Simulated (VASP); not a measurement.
A convergence study with VASP on Sn (diamond): one setting is varied, all else stays as given below, so the limit is that of these other settings.

```xyz
2
Lattice="0.0000 3.2445 3.2445 3.2445 0.0000 3.2445 3.2445 3.2445 0.0000" Properties=species:S:1:pos:R:3 pbc="T T T"
Sn     0.0000     0.0000     0.0000
Sn     1.6222     1.6222     1.6222
```

All values below come from PBEsol GGA, VASP's PBE PAW potentials (set 64) (plane waves; VASP). The tightest run used: 550 eV cut-off, 16×16×16 Γ-centred mesh, Gaussian smearing of 0.050 eV, potentials Sn_d.

Question: The settings run are 1×1×1 mesh; 2×2×2 mesh; 3×3×3 mesh; 4×4×4 mesh; 5×5×5 mesh; 6×6×6 mesh; 7×7×7 mesh; 8×8×8 mesh; 9×9×9 mesh; 10×10×10 mesh; 11×11×11 mesh; 12×12×12 mesh; 13×13×13 mesh; 14×14×14 mesh; 15×15×15 mesh; 16×16×16 mesh. From which on does the energy per atom stay within 0.001 eV/atom of the tightest run?

Answer: From 11×11×11 mesh on: it is off by 0.0010 there and by no more than 0.001 in any finer run, while 10×10×10 mesh is off by 0.0016.
```csv
setting,E (eV/atom),pressure (GPa),irreducible k-points,difference judged (eV/atom)
1×1×1 mesh,3.6063,59.85,1,7.8370
2×2×2 mesh,-3.1294,10.11,3,1.1012
3×3×3 mesh,-3.9270,2.90,4,0.3037
4×4×4 mesh,-4.1304,1.66,8,0.1002
5×5×5 mesh,-4.1894,1.20,10,0.0412
6×6×6 mesh,-4.2124,1.04,16,0.0182
7×7×7 mesh,-4.2215,0.98,20,0.0091
8×8×8 mesh,-4.2258,0.95,29,0.0048
9×9×9 mesh,-4.2279,0.94,35,0.0027
10×10×10 mesh,-4.2290,0.95,47,0.0016
11×11×11 mesh,-4.2297,0.96,56,0.0010
12×12×12 mesh,-4.2300,0.97,72,0.0006
13×13×13 mesh,-4.2303,0.97,84,0.0003
14×14×14 mesh,-4.2305,0.97,104,0.0002
15×15×15 mesh,-4.2306,0.96,120,0.0001
16×16×16 mesh,-4.2306,0.96,145,0.0000
```

The compound is Sn in the diamond structure, grey tin, stable below 13 °C. The cell was not relaxed at this level.
